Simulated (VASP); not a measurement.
Given:

```
CELL_PARAMETERS angstrom
      1.70295    -2.94959     0.00000
      1.70295     2.94959     0.00000
      0.00000     0.00000     5.52589
ATOMIC_POSITIONS crystal
  Tl 0.33333 0.66667 0.25000
  Tl 0.66667 0.33333 0.75000
```

All values below come from revTPSS meta-GGA, VASP's PBE PAW potentials (set 64) (plane waves; VASP). Numerical set-up: 520 eV cut-off, 12×12×7 Γ-centred mesh, first-order Methfessel-Paxton smearing of 0.10 eV, potentials Tl_d.

Question: The ions and cell shape at fixed volume are relaxed. Predict the relaxed structure.

Answer: 
```
CELL_PARAMETERS angstrom
      1.72731    -2.99179     0.00000
      1.72731     2.99179     0.00000
      0.00000     0.00000     5.37109
ATOMIC_POSITIONS crystal
  Tl 0.33333 0.66667 0.25000
  Tl 0.66667 0.33333 0.75000
```
Space group P6_3/mmc (194), at a tolerance of 0.03 Å.

Question: How much energy does the relaxation gain?

Answer: The energy (σ→0) changes by -4.2 meV/atom, in 3 ionic steps.

The compound is Tl in the hcp structure. This cell is one point of a volume scan, at 0.97 of the reference volume. Symmetry was kept, so distortions that lower it aren't found.
